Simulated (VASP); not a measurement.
A convergence study with VASP on Sc (hcp): one setting is varied, all else stays as given below, so the limit is that of these other settings. Each run relaxes cell and ions from the cell shown. The basis is that of the starting cell, so low cut-offs carry a Pulay error.

```xyz
2
Lattice="1.6550 -2.8665 0.0000 1.6550 2.8665 0.0000 0.0000 0.0000 5.2700" Properties=species:S:1:pos:R:3 pbc="T T T"
Sc     1.6550     0.9555     1.3175
Sc     1.6550    -0.9555     3.9525
```

All values below come from PBE GGA, VASP's PBE PAW potentials (set 64) (plane waves; VASP 6.6.1). The tightest run used: 700 eV cut-off, 10×10×6 Γ-centred mesh, first-order Methfessel-Paxton smearing of 0.10 eV, potentials Sc_sv.

Problem. The settings run are ENCUT = 200; ENCUT = 250; ENCUT = 300; ENCUT = 350; ENCUT = 400; ENCUT = 450; ENCUT = 500; ENCUT = 550; ENCUT = 600; ENCUT = 650; ENCUT = 700. From which on does the relaxed volume stay within 0.1 Å³/atom of the tightest run?

Solution. From ENCUT = 400 on: it is off by 0.040 there and by no more than 0.1 in any finer run, while ENCUT = 350 is off by 0.148.
```json
[
 {"setting": "ENCUT = 200", "relaxed volume (Å³/atom)": "22.770", "E (eV/atom)": "-6.2716", "plane waves": "336", "difference judged (Å³/atom)": "1.853"},
 {"setting": "ENCUT = 250", "relaxed volume (Å³/atom)": "24.462", "E (eV/atom)": "-6.2477", "plane waves": "470", "difference judged (Å³/atom)": "0.161"},
 {"setting": "ENCUT = 300", "relaxed volume (Å³/atom)": "24.392", "E (eV/atom)": "-6.2495", "plane waves": "600", "difference judged (Å³/atom)": "0.231"},
 {"setting": "ENCUT = 350", "relaxed volume (Å³/atom)": "24.476", "E (eV/atom)": "-6.2485", "plane waves": "766", "difference judged (Å³/atom)": "0.148"},
 {"setting": "ENCUT = 400", "relaxed volume (Å³/atom)": "24.584", "E (eV/atom)": "-6.2484", "plane waves": "935", "difference judged (Å³/atom)": "0.040"},
 {"setting": "ENCUT = 450", "relaxed volume (Å³/atom)": "24.602", "E (eV/atom)": "-6.2484", "plane waves": "1100", "difference judged (Å³/atom)": "0.021"},
 {"setting": "ENCUT = 500", "relaxed volume (Å³/atom)": "24.603", "E (eV/atom)": "-6.2486", "plane waves": "1292", "difference judged (Å³/atom)": "0.020"},
 {"setting": "ENCUT = 550", "relaxed volume (Å³/atom)": "24.609", "E (eV/atom)": "-6.2487", "plane waves": "1496", "difference judged (Å³/atom)": "0.015"},
 {"setting": "ENCUT = 600", "relaxed volume (Å³/atom)": "24.627", "E (eV/atom)": "-6.2488", "plane waves": "1713", "difference judged (Å³/atom)": "0.003"},
 {"setting": "ENCUT = 650", "relaxed volume (Å³/atom)": "24.628", "E (eV/atom)": "-6.2488", "plane waves": "1896", "difference judged (Å³/atom)": "0.004"},
 {"setting": "ENCUT = 700", "relaxed volume (Å³/atom)": "24.624", "E (eV/atom)": "-6.2488", "plane waves": "2124", "difference judged (Å³/atom)": "0.000"}
]
```

Left out are rungs that failed or repeat a setting and relaxations that didn't move; long series are thinned to 24 rows.

The compound is Sc in the hcp structure.
